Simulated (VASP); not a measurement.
Computed with PW91 GGA, VASP's PBE PAW potentials (set 64) (plane waves; VASP).

VASP input:

INCAR:
```
ALGO=Normal
EDIFF=1E-6
EDIFFG=-0.01
ENCUT=520
GGA=91
IBRION=2
ISIF=3
ISMEAR=0
LASPH=.TRUE.
LCHARG=.FALSE.
LREAL=.FALSE.
LWAVE=.FALSE.
NELM=100
NSW=60
PREC=Accurate
SIGMA=0.05
SYSTEM=LiCl
```

File KPOINTS:
```
Automatic mesh
0
Gamma
8 8 8
0 0 0
```

**POSCAR**
```
LiCl
1
    0.0000000000     2.5700000000     2.5700000000
    2.5700000000     0.0000000000     2.5700000000
    2.5700000000     2.5700000000     0.0000000000
Li Cl
1 1
Direct
  0.0000000000   0.0000000000   0.0000000000
  0.5000000000   0.5000000000   0.5000000000
```

POTCAR, in this order: Li_sv Cl (PBE.64 set). Program: vasp_std.

Question: Estimate the energy per atom (σ→0), band gap (on the k-mesh).

Answer: 
energy per atom (σ→0): -3.721 eV/atom
band gap (on the k-mesh): 6.31 eV

OSZICAR:
```
...
DAV:   7    -0.743878314840E+01   -0.27678E-03   -0.56969E-02   737   0.154E+00    0.906E-01
DAV:   8    -0.744269154705E+01   -0.39084E-02   -0.80505E-03   588   0.771E-01    0.145E-01
DAV:   9    -0.744266791641E+01    0.23631E-04   -0.30591E-04   696   0.152E-01    0.431E-02
DAV:  10    -0.744272048613E+01   -0.52570E-04   -0.86056E-05   563   0.842E-02    0.187E-02
DAV:  11    -0.744272539194E+01   -0.49058E-05   -0.42044E-06   783   0.201E-02    0.316E-03
DAV:  12    -0.744272682537E+01   -0.14334E-05   -0.33521E-07   494   0.567E-03    0.277E-03
DAV:  13    -0.744272630954E+01    0.51584E-06   -0.97827E-08   270   0.278E-03
   1 F= -.74427263E+01 E0= -.74427263E+01  d E =-.744273E+01
```

The compound is LiCl in the rock salt structure. The cell relaxation stopped at its first step, since the starting cell already met the convergence threshold.
